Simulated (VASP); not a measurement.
# LuSi2Pt2 in VASP: a series of runs

One slab, LuSi2Pt2, is run at these levels: PBE; tasks: single point.

All numbers are computed with VASP 6.6.1; they aren't measurements. Logs are shortened: lines on timing, memory, paths and dates and some standing lists are left out, and cuts for length are marked.

### 1 The structure

The cell holds a slab with vacuum, 15 atoms: a = 4.217 Å, b = 5.803 Å, c = 23.138 Å, α = 90.00°, β = 90.00°, γ = 69.37°.

The cell was built by a generator and needn't be a form met in nature.

### 2 Single point, PBE

INCAR

```
  PREC = Accurate
  ENCUT = 520
  EDIFF = 1E-6
  ISMEAR = -1
  SIGMA = 0.05
  LREAL = Auto
  LASPH = True
  NELM = 100
  ALGO = Fast
  ISIF = 2
  LWAVE = False
  LCHARG = False
  GGA = PE
  NBANDS = 92
```

KPOINTS

```
Automatic mesh
0
Gamma
  4 3 1
```

POSCAR

```
LuSi2Pt2
1.0
    4.2174640000      0.0000000000      0.0000000000
    2.0450130000      5.4310300000      0.0000000000
    0.0000000000      0.0000000000     23.1377100000
Si Lu Pt
6 3 6
Direct
    0.2174212582      0.5474731312      0.1446779737
    0.0764943974      0.7934769279      0.3140436111
    0.9121008332      0.1648994758      0.4805726669
    0.5937894490      0.7626765089      0.0270858698
    0.4357357701      0.1059123223      0.1894597175
    0.3209720380      0.4067489960      0.3468550691
    0.9265046024      0.1458881649      0.0819392671
    0.7653263388      0.4471266040      0.2473134982
    0.6009199890      0.7763845900      0.4147862083
    0.2106343489      0.5841426028      0.0398813884
    0.0422292804      0.8758206086      0.2037600523
    0.8986779082      0.1899632298      0.3691113338
    0.6354789784      0.7316424325      0.1226901884
    0.4771162716      0.0404155381      0.2929886752
    0.3294671905      0.3349132669      0.4514894516
```

Potentials or basis: VASP PAW PBE potentials, release 64 (Si, Lu, Pt).

Command:

```sh
$ cat potpaw_PBE.64/Si/POTCAR potpaw_PBE.64/Lu/POTCAR potpaw_PBE.64/Pt/POTCAR > POTCAR
$ mpirun -np 1 vasp_std > vasp.out
```

OUTCAR:

```text
PREC = Accurate
   ENCUT = 520
   EDIFF = 1E-6
   ISMEAR = -1
   LREAL = Auto
   LASPH = True
   NELM = 100
   ISIF = 2
   GGA = PE

 ion  position               nearest neighbor table
   1  0.217  0.547  0.145-  11 2.25  13 2.36  13 2.42  10 2.43   5 2.61   8 3.22   8 3.22   7 3.33
                             7 3.40
   2  0.076  0.793  0.314-   6 2.25  14 2.48  12 2.50  11 2.59  14 2.62   9 3.10   8 3.16   9 3.19
                             8 3.28
   3  0.912  0.165  0.481-  15 2.40  15 2.40  12 2.58   9 3.35   9 3.35
   4  0.594  0.763  0.027-  13 2.22  10 2.23  10 2.46   7 3.17   7 3.27
   5  0.436  0.106  0.189-  14 2.42  11 2.46  11 2.49  13 2.55   1 2.61   8 3.10   8 3.12   7 3.24
                             7 3.30
   6  0.321  0.407  0.347-   2 2.25  14 2.35  12 2.37  15 2.45  12 2.57   8 3.03   9 3.20   8 3.23
                             9 3.42
   7  0.927  0.146  0.082-   4 3.17  11 3.18  13 3.20  10 3.20   5 3.24  13 3.25   4 3.27   5 3.30
                            10 3.32  13 3.32   1 3.33  10 3.33   1 3.40
   8  0.765  0.447  0.247-   6 3.03   5 3.10   5 3.12  12 3.15   2 3.16  14 3.19   1 3.22   1 3.22
                             6 3.23  11 3.26  11 3.26  13 3.27  14 3.27   2 3.28  11 3.34  14 3.39
   9  0.601  0.776  0.415-   2 3.10  15 3.15  14 3.16   2 3.19   6 3.20  12 3.25  12 3.26  15 3.27
                            15 3.34   3 3.35   3 3.35  12 3.36   6 3.42
  10  0.211  0.584  0.040-   4 2.23   1 2.43   4 2.46  13 2.95  13 2.97   7 3.20   7 3.32   7 3.33

  11  0.042  0.876  0.204-   1 2.25   5 2.46   5 2.49   2 2.59  13 2.86  13 3.00  14 3.04  14 3.13
                             7 3.18   8 3.26   8 3.26   8 3.34
  12  0.899  0.190  0.369-   6 2.37   2 2.50   6 2.57   3 2.58  14 2.85  14 2.88  15 2.95  15 2.95
                             8 3.15   9 3.25   9 3.26   9 3.36
  13  0.635  0.732  0.123-   4 2.22   1 2.36   1 2.42   5 2.55  11 2.86  10 2.95  10 2.97  11 3.00
                             7 3.20   7 3.25   8 3.27   7 3.32
  14  0.477  0.040  0.293-   6 2.35   5 2.42   2 2.48   2 2.62  12 2.85  12 2.88  11 3.04  11 3.13
                             9 3.16   8 3.19   8 3.27   8 3.39
  15  0.329  0.335  0.451-   3 2.40   3 2.40   6 2.45  12 2.95  12 2.95   9 3.15   9 3.27   9 3.34

  LATTYP: Found a simple monoclinic cell.
 ALAT       =     4.2174640000
 B/A-ratio  =     5.4861665683
 C/A-ratio  =     1.3760139165
 COS(beta)  =    -0.3523886101

  Lattice vectors:

 A1 = (   4.2174640000,   0.0000000000,   0.0000000000)
 A2 = (   0.0000000000,   0.0000000000,  23.1377100000)
 A3 = (  -2.0450130000,  -5.4310300000,   0.0000000000)

Analysis of symmetry for initial positions (statically):
=====================================================================
 Subroutine PRICEL returns:
 Original cell was already a primitive cell.

 Routine SETGRP: Setting up the symmetry group for a
[... 151 lines left out ...]
  Thomas-Fermi vector in A             =   2.232279
   LORBIT       =      0    0 simple, 1 ext, 2 COOP (PROOUT), +10 PAW based schemes
   GGA     = PE    functional components
   LHFCALC =     F    Hartree Fock is set to
   AEXX    =    0.0000 exact exchange contribution
   IVDW    =     0    specifies the selected vdW correction
   LEPSILON=     F    determine dielectric tensor
   LRPA    =     F    only Hartree local field effects (RPA)
 non-spin polarized calculation
 RMM-DIIS sequential band-by-band and
  energy-cutoff  :      520.00
  volume of cell :      529.97
 maximum number of plane-waves:     14314
   NGX = 15   NGY = 21   NGZ = 87

 number of electron     159.0000008 magnetization

 Free energy of the ion-electron system (eV)
  ---------------------------------------------------
  ext. energy  EPLUGINS =         0.00000000
  ---------------------------------------------------
  free energy    TOTEN  =       -91.55040593 eV

  energy without entropy =      -91.49543533  energy(sigma->0) =      -91.52292063

 E-fermi :   1.6025     XC(G=0):  -6.6895

 val. band max:        1.5998117474   @ k =   0.2500  -0.0000   0.0000
 cond. band min:       1.6348370916   @ k =   0.0000   0.0000   0.0000
 fundamental gap:      0.0350253442
 Fermi energy:         1.6024643065

 k-point     1 :       0.0000    0.0000    0.0000
  band No.  band energies     occupation
      1     -55.4768      2.00000
      2     -55.4025      2.00000
      3     -55.0378      2.00000
      4     -26.1584      2.00000
      5     -26.0910      2.00000
      6     -26.0845      2.00000
[... 647 lines left out ...]
     90       4.1623      0.00000
     91       4.4345      0.00000
 [bands above 91 left out]

------------------------ aborting loop because EDIFF is reached ----------------------------------------

  FORCE on cell =-STRESS in cart. coord.  units (eV):
  Direction    XX          YY          ZZ          XY          YZ          ZX
  --------------------------------------------------------------------------------------
  -------------------------------------------------------------------------------------
  Total       -5.5766554    -10.5204735      1.0345813      0.6483022      1.5927231      0.6594349
  in kB      -16.8589466    -31.8047444      3.1276724      1.9599009      4.8150066      1.9935564
  external PRESSURE =     -15.1786728 kB  Pullay stress =       0.0000000 kB

 VOLUME and BASIS-vectors are now :
 -----------------------------------------------------------------------------
  energy-cutoff  :      520.00
  volume of cell :      529.97
      direct lattice vectors                 reciprocal lattice vectors
     4.217464000  0.000000000  0.000000000     0.237109315 -0.089281707  0.000000000
     2.045013000  5.431030000  0.000000000     0.000000000  0.184127136  0.000000000
     0.000000000  0.000000000 23.137710000     0.000000000  0.000000000  0.043219489

 POSITION                                       TOTAL-FORCE (eV/Angst)
 -----------------------------------------------------------------------------------
      2.03656      2.97334      3.34752         0.319425     -3.141917     -0.596358
      1.94528      4.30940      7.26625         0.416867      1.011319     -0.595666
      4.18397      0.89557     11.11935         0.000227      0.423870     -0.517117
      4.06397      4.14212      0.62671         1.493263      0.695547     -2.869463
      2.05429      0.57521      4.38366        -0.105164      0.783419     -0.931842
      2.18549      2.20907      8.02543        -0.841256      0.068892      1.185432
      4.20584      0.79232      1.89589        -0.098730      0.182149      0.162820
      4.14212      2.42836      5.72227         0.099825      0.277105      0.003016
      4.12208      4.21657      9.59720         0.020444     -0.052559      0.003479
      2.08292      3.17250      0.92276        -1.607881     -0.348874      1.050770
      1.96917      4.75661      4.71454         0.150176      1.212985      1.725998
      4.17862      1.03170      8.54039         0.682076     -0.101466      0.593947
      4.17633      3.97357      2.83877        -0.186090      0.372118      2.015540
      2.09487      0.21950      6.77909        -0.361827     -0.835560     -0.615576
      2.07442      1.81892     10.44643         0.018645     -0.547028     -0.614979
 -----------------------------------------------------------------------------------
    total drift:                                0.001148      0.002779      0.003789

  FREE ENERGIE OF THE ION-ELECTRON SYSTEM (eV)
  ---------------------------------------------------
  free  energy   TOTEN  =       -91.5504059284 eV

  energy  without entropy=      -91.4954353322  energy(sigma->0) =      -91.52292063
```

OSZICAR:

```text
N       E                     dE             d eps       ncg     rms          rms(c)
DAV:   1     0.225209408003E+04    0.22521E+04   -0.54738E+04  2048   0.407E+03
DAV:   2     0.525520949772E+03   -0.17266E+04   -0.16266E+04  1692   0.128E+03
DAV:   3    -0.101165847746E+02   -0.53564E+03   -0.50463E+03  1584   0.312E+02
DAV:   4    -0.891207094989E+02   -0.79004E+02   -0.75447E+02  1632   0.960E+01
[... 12 lines left out ...]
RMM:  75    -0.915504022569E+02   -0.10034E-05   -0.11740E-05   989   0.713E-03    0.247E-03
RMM:  76    -0.915504033167E+02   -0.10597E-05   -0.12289E-05   999   0.711E-03    0.241E-03
RMM:  77    -0.915504042064E+02   -0.88969E-06   -0.10638E-05   969   0.696E-03    0.243E-03
RMM:  78    -0.915504051250E+02   -0.91860E-06   -0.10994E-05   986   0.671E-03    0.249E-03
RMM:  79    -0.915504059284E+02   -0.80343E-06   -0.96106E-06   956   0.676E-03
   1 F= -.91550406E+02 E0= -.91522921E+02  d E =-.549706E-01
```

stdout:

```text
POSCAR found type information on POSCAR SiLuPt
 POSCAR found :  3 types and      15 ions
 scaLAPACK will be used
 LDA part: xc-table for (Slater+PW92), standard interpolation
 POSCAR, INCAR and KPOINTS ok, starting setup
 FFT: planning ... GRIDC
 FFT: planning ... GRID_SOFT
 FFT: planning ... GRID
 WAVECAR not read
 entering main loop
WARNING in EDDRMM: call to ZHEGV failed, returncode =   8  4     19
WARNING in EDDRMM: call to ZHEGV failed, returncode =   8  4     21
WARNING in EDDRMM: call to ZHEGV failed, returncode =   6  3     23
WARNING in EDDRMM: call to ZHEGV failed, returncode =   6  3     23
WARNING in EDDRMM: call to ZHEGV failed, returncode =   6  3     48
WARNING in EDDRMM: call to ZHEGV failed, returncode =   6  3     50
WARNING in EDDRMM: call to ZHEGV failed, returncode =   6  3     54
WARNING in EDDRMM: call to ZHEGV failed, returncode =   8  4     19
WARNING in EDDRMM: call to ZHEGV failed, returncode =   6  3     28
WARNING in EDDRMM: call to ZHEGV failed, returncode =   6  3     71
WARNING in EDDRMM: call to ZHEGV failed, returncode =   6  3     59
WARNING in EDDRMM: call to ZHEGV failed, returncode =   6  3     56
WARNING in EDDRMM: call to ZHEGV failed, returncode =   8  4     75
WARNING in EDDRMM: call to ZHEGV failed, returncode =   6  3     50
WARNING in EDDRMM: call to ZHEGV failed, returncode =   6  3     67
WARNING in EDDRMM: call to ZHEGV failed, returncode =   8  4     68
```

It took 34 min on 1 thread of AMD EPYC 9R14 (Zen 4), shared host; peak memory 0.71 GiB.

What came out:

| Item | Value |
| --- | --- |
| Free energy | -91.5504 eV |
| Largest force | 3.309 eV/Å |
| Band gap on the k mesh | none (metal or under the smearing width) |

Forces on the atoms (eV/Å):
```
Si   0.319 -3.142 -0.596
Si   0.417  1.011 -0.596
Si   0.000  0.424 -0.517
Si   1.493  0.696 -2.869
Si  -0.105  0.783 -0.932
Si  -0.841  0.069  1.185
Lu  -0.099  0.182  0.163
Lu   0.100  0.277  0.003
Lu   0.020 -0.053  0.003
Pt  -1.608 -0.349  1.051
Pt   0.150  1.213  1.726
Pt   0.682 -0.101  0.594
Pt  -0.186  0.372  2.016
Pt  -0.362 -0.836 -0.616
Pt   0.019 -0.547 -0.615
```

Levels at points of the mesh, in eV from the Fermi level:
```tsv
k point	band 78	band 79	band 80	band 81	band 82	band 83
(0.00, 0.00, 0.00)	-0.34	-0.27	-0.22	0.03	0.75	1.13
(0.50, 0.00, 0.00)	-0.68	-0.57	-0.38	0.12	0.30	0.63
```

Caveat: the k mesh is coarse (spacing up to 0.40 Å⁻¹), so the values aren't converged. Spin-orbit coupling is left out, which matters for the levels of Lu, Pt.

### 3 Single point, PBE

INCAR

```
SYSTEM = LuSi2Pt2
PREC = Accurate
ENCUT = 520
EDIFF = 1E-6
ISMEAR = -1
SIGMA = 0.05
LREAL = Auto
LASPH = .TRUE.
NELM = 100
ALGO = Fast
ISIF = 2
LWAVE = .FALSE.
LCHARG = .TRUE.
GGA = PE
LELF = .TRUE.
LVHAR = .TRUE.
NBANDS = 92
```

KPOINTS

```
regular mesh
0
G
  4 3 1
  0 0 0
```

POSCAR

```
LuSi2Pt2
1.0
    4.2174640000      0.0000000000      0.0000000000
    2.0450130000      5.4310300000      0.0000000000
    0.0000000000      0.0000000000     23.1377100000
Si Lu Pt
6 3 6
Direct
    0.2230206018      0.5334873864      0.1439923830
    0.0671637239      0.7751409954      0.3164932485
    0.8659913421      0.2115456921      0.4834838452
    0.5893230663      0.7545507942      0.0253068692
    0.4056675463      0.1300298470      0.1889267780
    0.3298431092      0.4186064154      0.3421386559
    0.9364450790      0.1411754308      0.0830428335
    0.7649293575      0.4440680681      0.2470547431
    0.5996442596      0.7811857051      0.4157719152
    0.2109640207      0.5888426321      0.0394892148
    0.0341371204      0.8734799845      0.2035710967
    0.9074821678      0.1871252783      0.3686903328
    0.6311633473      0.7412247769      0.1239549203
    0.4631110296      0.0489336277      0.2940842028
    0.3196867242      0.3364520174      0.4489336672
```

Potentials or basis: VASP PAW PBE potentials, release 64 (Si, Lu, Pt).

Command:

```sh
$ cat potpaw_PBE.64/Si/POTCAR potpaw_PBE.64/Lu/POTCAR potpaw_PBE.64/Pt/POTCAR > POTCAR
$ mpirun -np 1 vasp_std > vasp.out
```

Wall time 36 min (1 thread of AMD EPYC 9R14 (Zen 4), shared host); peak memory 0.71 GiB.

The run converged. Its results:

```
Free energy            : -91.0556 eV
Largest force          : 4.582 eV/Å
Band gap on the k mesh : none (metal or under the smearing width)
```

Forces on the atoms (eV/Å):
```
Si   0.236 -1.684 -0.442
Si   0.000  4.239 -1.741
Si   0.721  0.107 -0.518
Si   2.536  0.942 -2.065
Si   0.291 -0.512 -0.566
Si  -0.361 -2.639  2.641
Lu  -0.222  0.270  0.095
Lu   0.143  0.453 -0.165
Lu  -0.068 -0.131 -0.076
Pt  -2.593 -0.743  1.355
Pt   0.085  1.074  1.677
Pt   0.147 -0.031  0.788
Pt  -0.324  0.174  1.216
Pt  -0.111 -1.392 -1.371
Pt  -0.481 -0.126 -0.830
```

Levels at points of the mesh, in eV from the Fermi level:
| k point | band 78 | band 79 | band 80 | band 81 | band 82 | band 83 |
| --- | --- | --- | --- | --- | --- | --- |
| (0.00, 0.00, 0.00) | -0.53 | -0.39 | -0.28 | 0.00 | 0.79 | 0.94 |
| (0.50, 0.00, 0.00) | -0.72 | -0.50 | -0.33 | 0.12 | 0.37 | 0.58 |

Caveat: the k mesh is coarse (spacing up to 0.40 Å⁻¹), so the values aren't converged.
